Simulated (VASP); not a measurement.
Computed with AM05 GGA, VASP's PBE PAW potentials (set 64) (plane waves; VASP).

VASP input:

File KPOINTS:
```
k-points along high-symmetry lines
15
Line-mode
Reciprocal
  0.000000   0.000000   0.000000 ! GAMMA
  0.500000   0.000000   0.500000 ! X

  0.500000   0.000000   0.500000 ! X
  0.625000   0.250000   0.625000 ! U

  0.375000   0.375000   0.750000 ! K
  0.000000   0.000000   0.000000 ! GAMMA

  0.000000   0.000000   0.000000 ! GAMMA
  0.500000   0.500000   0.500000 ! L

  0.500000   0.500000   0.500000 ! L
  0.500000   0.250000   0.750000 ! W

  0.500000   0.250000   0.750000 ! W
  0.500000   0.000000   0.500000 ! X
```

**INCAR**
```
SYSTEM = ZrN
PREC = Accurate
ENCUT = 520
EDIFF = 1E-7
NELM = 100
ALGO = Normal
LREAL = .FALSE.
LASPH = .TRUE.
ISMEAR = 0
SIGMA = 0.05
GGA = AM
LMAXMIX = 4
LWAVE = .FALSE.
LCHARG = .FALSE.
LORBIT = 11
ICHARG = 11
```

File POSCAR:
```
ZrN
1
   -0.0000000000     2.2747627143     2.2747627143
    2.2747627143    -0.0000000000     2.2747627143
    2.2747627143     2.2747627143     0.0000000000
Zr N
1 1
Direct
  0.0000000000   0.0000000000   0.0000000000
  0.5000000000   0.5000000000   0.5000000000
```

POTCAR, in this order: Zr_sv N (PBE.64 set). Program: vasp_std. Read from the step before: CHGCAR.

The resulting files:

File OSZICAR:
```
       N       E                     dE             d eps       ncg     rms          rms(c)
DAV:   1     0.127140718118E+03    0.12714E+03   -0.96725E+03  2160   0.141E+03
DAV:   2    -0.125825461612E+02   -0.13972E+03   -0.13282E+03  2552   0.366E+02
DAV:   3    -0.186916305949E+02   -0.61091E+01   -0.59765E+01  3136   0.704E+01
DAV:   4    -0.188995534857E+02   -0.20792E+00   -0.20754E+00  2868   0.116E+01
DAV:   5    -0.189048539134E+02   -0.53004E-02   -0.52987E-02  2944   0.156E+00
DAV:   6    -0.189049561028E+02   -0.10219E-03   -0.10214E-03  2936   0.173E-01
DAV:   7    -0.189049572258E+02   -0.11231E-05   -0.11239E-05  2928   0.177E-02
DAV:   8    -0.189049572479E+02   -0.22072E-07   -0.21230E-07  2048   0.184E-03
   1 F= -.18904957E+02 E0= -.18903047E+02  d E =-.382139E-02
```

File OUTCAR:
```
 val. band max:       11.6869743694   @ k =   0.5000   0.1786   0.6786

 cond. band min:      11.7074186462   @ k =   0.0000   0.0000   0.0000



 k-point     1 :       0.0000    0.0000    0.0000
  band No.  band energies     occupation
      1     -37.2333      2.00000
      2     -14.8776      2.00000
      3     -14.8776      2.00000
      4     -14.8776      2.00000
      5      -4.1357      2.00000
      6       9.4711      2.00000
      7       9.4711      2.00000
      8       9.4711      2.00000
      9      11.7074      0.86502
     10      11.7074      0.86502
     11      11.7074      0.86502
     12      13.7551      0.00000

 k-point     2 :       0.0357    0.0000    0.0357
  band No.  band energies     occupation
      1     -37.2307      2.00000
      2     -14.8954      2.00000
      3     -14.8826      2.00000
      4     -14.8826      2.00000
      5      -4.0980      2.00000
      6       9.2117      2.00000
      7       9.4110      2.00000
      8       9.4110      2.00000
      9      11.6423      1.90520
     10      11.8296      0.00029
     11      11.8296      0.00029
     12      13.7743      0.00000

 k-point     3 :       0.0714    0.0000    0.0714
  band No.  band energies     occupation
      1     -37.2229      2.00000
      2     -14.9468      2.00000
      3     -14.8975      2.00000
      4     -14.8975      2.00000
      5      -3.9903      2.00000
      6       8.6023      2.00000
      7       9.2661      2.00000
      8       9.2661      2.00000
      9      11.4582      2.00000
     10      12.1582      0.00000
     11      12.1582      0.00000
     12      13.8314      0.00000

 k-point     4 :       0.1071    0.0000    0.1071
  band No.  band energies     occupation
      1     -37.2105      2.00000
      2     -15.0265      2.00000
      3     -14.9212      2.00000
      4     -14.9212      2.00000
      5      -3.8279      2.00000
      6       7.8884      2.00000
      7       9.0977      2.00000
...
```

The density is held fixed in this step, so its total energy and stress have no physical meaning.

The compound is ZrN in the rock salt structure. It was relaxed first. The electron count is odd and the run is not spin-polarised, which forces a metal.
